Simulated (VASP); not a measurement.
```
Li2CN2
1.0
   -1.84350     1.84350     4.33400
    1.84350    -1.84350     4.33400
    1.84350     1.84350    -4.33400
N C Li
2 1 2
Direct
  0.14190   0.14190   0.00000
  0.85810   0.85810   0.00000
  0.00000   0.00000   0.00000
  0.75000   0.25000   0.50000
  0.25000   0.75000   0.50000
```

The numbers are results of LDA (Ceperley-Alder, Perdew-Zunger), VASP's LDA PAW potentials (set 64) (plane waves; VASP), not measurements. Numerical set-up: 400 eV cut-off, 9×9×9 Γ-centred mesh, Fermi-Dirac smearing of 0.10 eV, potentials N C Li_sv.

At this cut-off the stress carries a Pulay error, which pulls relaxed volumes low.

Q: Give the force on each atom (eV/Å).

A: 
```tsv
atom	Fx	Fy	Fz
N1	0.000	0.000	0.164
N2	0.000	0.000	-0.164
C3	0.000	0.000	0.000
Li4	0.000	0.000	0.000
Li5	0.000	0.000	0.000
```

Q: Give the stress tensor in GPa (positive for a compressed cell).

A: 
```
-7.70   0.00   0.00
 0.00  -7.70   0.00
 0.00   0.00  -5.83
```
The pressure is its mean diagonal, -7.08 GPa.

The structure comes from a measured Li2CN2 entry of the Crystallography Open Database, whose conditions weren't checked. The cell was not relaxed at this level.
